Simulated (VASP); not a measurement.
Computed with LDA (Ceperley-Alder, Perdew-Zunger), VASP's LDA PAW potentials (set 64) (plane waves; VASP).

The input files of a VASP run:

**INCAR**
```
SYSTEM = PbS
PREC = Accurate; ENCUT = 500; LREAL = F
LASPH = T
EDIFF = 1E-6; NELM = 100; ALGO = Normal
LMAXMIX = 4
ISMEAR = 0; SIGMA = 0.05
IBRION = 2; NSW = 40; ISIF = 3
EDIFFG = -0.02; PSTRESS = 50
LWAVE = F; LCHARG = F
```

KPOINTS:
```
Automatic mesh
0
Gamma
8 8 8
0 0 0
```

**POSCAR**
```
PbS
1.0
  0.0000000000   2.8569871484   2.8569871484
  2.8569871484   0.0000000000   2.8569871484
  2.8569871484   2.8569871484   0.0000000000
Pb S
1 1
direct
  0.0000000000   0.0000000000   0.0000000000
  0.5000000000   0.5000000000   0.5000000000
```

POTCAR, in this order: Pb_d S (LDA.64 set). Program: vasp_std.

What VASP printed:

### OUTCAR
```
 ion  position               nearest neighbor table
   1  0.000  0.000  0.000-   2 2.86   2 2.86   2 2.86   2 2.86   2 2.86   2 2.86
   2  0.500  0.500  0.500-   1 2.86   1 2.86   1 2.86   1 2.86   1 2.86   1 2.86
  LATTYP: Found a face centered cubic cell.
 ALAT       =     5.7139742968
 Subroutine PRICEL returns:
 Original cell was already a primitive cell.
 Subroutine GETGRP returns: Found 48 space group operations
The static configuration has the point symmetry O_h .
The dynamic configuration has the point symmetry O_h .
 Subroutine INISYM returns: Found 48 space group operations
 Subroutine IBZKPT returns following result:
 Found     29 irreducible k-points:

 Following reciprocal coordinates:
            Coordinates               Weight
  0.000000  0.000000  0.000000      1.000000
  0.125000  0.000000  0.000000      8.000000
  0.250000  0.000000  0.000000      8.000000
  0.375000  0.000000  0.000000      8.000000
  0.500000  0.000000  0.000000      4.000000
  0.125000  0.125000  0.000000      6.000000
  0.250000  0.125000  0.000000     24.000000
  0.375000  0.125000  0.000000     24.000000
  0.500000  0.125000  0.000000     24.000000
 -0.375000  0.125000  0.000000     24.000000
 -0.250000  0.125000  0.000000     24.000000
 -0.125000  0.125000  0.000000     12.000000
  0.250000  0.250000  0.000000      6.000000
  0.375000  0.250000  0.000000     24.000000
  0.500000  0.250000  0.000000     24.000000
 -0.375000  0.250000  0.000000     24.000000
 -0.250000  0.250000  0.000000     12.000000
  0.375000  0.375000  0.000000      6.000000
  0.500000  0.375000  0.000000     24.000000
 -0.375000  0.375000  0.000000     12.000000
  0.500000  0.500000  0.000000      3.000000
  0.375000  0.250000  0.125000     24.000000
  0.500000  0.250000  0.125000     48.000000
 -0.375000  0.250000  0.125000     24.000000
  0.500000  0.375000  0.125000     24.000000
 -0.375000  0.375000  0.125000     48.000000
 -0.250000  0.375000  0.125000     24.000000
 -0.375000  0.500000  0.125000     12.000000
 -0.250000  0.500000  0.250000      6.000000
   k-points           NKPTS =     29   k-points in BZ     NKDIM =     29   number of bands    NBANDS=     14
   number of dos      NEDOS =    301   number of ions     NIONS =      2
   total plane-waves  NPLWV =  27000
   dimension x,y,z NGX =    30 NGY =   30 NGZ =   30
   dimension x,y,z NGXF=    60 NGYF=   60 NGZF=   60
   ions per type =               1   1
   PREC   = accura    normal or accurate (medium, high low for compatibility)
   ISTART =      0    job   : 0-new  1-cont  2-samecut
   ICHARG =      2    charge: 1-file 2-atom 10-const
   ISPIN  =      1    spin polarized calculation?
   LNONCOLLINEAR =      F non collinear calculations
   LSORBIT =      F    spin-orbit coupling
   INIWAV =      1    electr: 0-lowe 1-rand  2-diag
   ENCUT  =  500.0 eV  36.75 Ry    6.06 a.u.   7.37  7.37  7.37*2*pi/ulx,y,z
   NELM   =    100;   NELMIN=  2; NELMDL= -5     # of ELM steps
   EDIFF  = 0.1E-05   stopping-criterion for ELM
   LREAL  =      F    real-space projection
   NLSPLINE    = F    spline interpolate recip. space projectors
   LMAXMIX     =    4 max onsite mixed and CHGCAR
   VOSKOWN=      0    Vosko Wilk Nusair interpolation
   EDIFFG = -.2E-01   stopping-criterion for IOM
   NSW    =     40    number of steps for IOM
   NBLOCK =      1;   KBLOCK =     40    inner block; outer block
   IBRION =      2    ionic relax: 0-MD 1-quasi-New 2-CG
   NFREE  =      1    steps in history (QN), initial steepest desc. (CG)
   ISIF   =      3    stress and relaxation
   ISYM   =      2    0-nonsym 1-usesym 2-fastsym
   TEIN   =    0.0    initial temperature
   TEBEG  =    0.0;   TEEND  =   0.0 temperature during run
   SMASS  =  -3.00    Nose mass-parameter (am)
...
```

### OSZICAR
```
       N       E                     dE             d eps       ncg     rms          rms(c)
DAV:   1     0.156281402308E+03    0.15628E+03   -0.96765E+03   812   0.151E+03
DAV:   2     0.174905717809E+01   -0.15453E+03   -0.15108E+03   878   0.363E+02
DAV:   3    -0.100397861481E+02   -0.11789E+02   -0.11517E+02  1058   0.103E+02
DAV:   4    -0.103192698490E+02   -0.27948E+00   -0.27929E+00   914   0.182E+01
DAV:   5    -0.103313316426E+02   -0.12062E-01   -0.12062E-01  1146   0.372E+00    0.559E+00
DAV:   6    -0.996121043181E+01    0.37012E+00   -0.11193E+00  1274   0.939E+00    0.402E+00
DAV:   7    -0.995299719332E+01    0.82132E-02   -0.10816E-01   942   0.203E+00    0.198E+00
DAV:   8    -0.995001902266E+01    0.29782E-02   -0.84974E-03   980   0.120E+00    0.128E-01
DAV:   9    -0.994982112104E+01    0.19790E-03   -0.10253E-03  1264   0.334E-01    0.889E-02
DAV:  10    -0.994984637863E+01   -0.25258E-04   -0.12605E-04   878   0.117E-01    0.337E-02
DAV:  11    -0.994983961898E+01    0.67596E-05   -0.36576E-05  1138   0.792E-02    0.160E-02
DAV:  12    -0.994983973756E+01   -0.11857E-06   -0.17567E-06   742   0.120E-02
   1 F= -.84943328E+01 E0= -.84943326E+01  d E =-.849433E+01
```

### OUTCAR
```
------------------------ aborting loop because EDIFF is reached ----------------------------------------
  FORCE on cell =-STRESS in cart. coord.  units (eV):
  Direction    XX          YY          ZZ          XY          YZ          ZX
  --------------------------------------------------------------------------------------
  Total        1.4508502      1.4508502      1.4508502     -0.0000000      0.0000000      0.0000000
  in kB       49.8400301     49.8400301     49.8400301     -0.0000000      0.0000000      0.0000000
  external PRESSURE =      -0.1599699 kB  Pullay stress =      50.0000000 kB
  volume of cell :       46.64
      direct lattice vectors                 reciprocal lattice vectors
     0.000000000  2.856987148  2.856987148    -0.175009538  0.175009538  0.175009538
     2.856987148  0.000000000  2.856987148     0.175009538 -0.175009538  0.175009538
     2.856987148  2.856987148  0.000000000     0.175009538  0.175009538 -0.175009538
  FREE ENERGIE OF THE ION-ELECTRON SYSTEM (eV)
  ---------------------------------------------------
  free  energy   TOTEN  =        -9.9498397376 eV

  energy  without entropy=       -9.9498392821  energy(sigma->0) =       -9.94983951
  enthalpy is  TOTEN    =        -8.4943328061 eV   P V=        1.4555069315

 reached required accuracy - stopping structural energy minimisation
```
(Selected blocks of OUTCAR.)

OUTCAR:
```
 val. band max:        7.0703998825   @ k =   0.5000   0.0000   0.0000

 cond. band min:       7.3326005320   @ k =   0.5000   0.0000   0.0000


 Fermi energy:         7.2015003416

 k-point     1 :       0.0000    0.0000    0.0000
  band No.  band energies     occupation
      1      -9.8510      2.00000
      2      -9.8510      2.00000
      3      -9.8510      2.00000
      4      -9.8466      2.00000
      5      -9.8466      2.00000
      6      -7.4971      2.00000
      7       1.3092      2.00000
      8       4.4159      2.00000
      9       4.4159      2.00000
     10       4.4159      2.00000
     11      12.5733      0.00000
     12      12.5733      0.00000
     13      12.5733      0.00000
     14      13.5177      0.00000

 k-point     2 :       0.1250    0.0000    0.0000
  band No.  band energies     occupation
      1      -9.8551      2.00000
      2      -9.8551      2.00000
      3      -9.8505      2.00000
      4      -9.8395      2.00000
      5      -9.8395      2.00000
      6      -7.3360      2.00000
      7       0.6277      2.00000
      8       4.4703      2.00000
      9       4.4703      2.00000
     10       4.9515      2.00000
     11      11.0872      0.00000
     12      11.5816      0.00000
     13      11.5816      0.00000
     14      13.5479      0.00000

 k-point     3 :       0.2500    0.0000    0.0000
  band No.  band energies     occupation
      1      -9.8731      2.00000
      2      -9.8731      2.00000
      3      -9.8503      2.00000
      4      -9.8143      2.00000
      5      -9.8143      2.00000
      6      -6.8805      2.00000
      7      -0.6784      2.00000
      8       4.6243      2.00000
      9       4.6243      2.00000
     10       5.8299      2.00000
     11       9.3396      0.00000
     12      10.1737      0.00000
     13      10.1737      0.00000
     14      13.7475      0.00000

 k-point     4 :       0.3750    0.0000    0.0000
  band No.  band energies     occupation
...
```

Unless said otherwise, spin-orbit coupling is left out, though it shifts the bands of the heavy elements here.

The compound is PbS in the rock salt structure. It was relaxed first under an external pressure of 5 GPa.
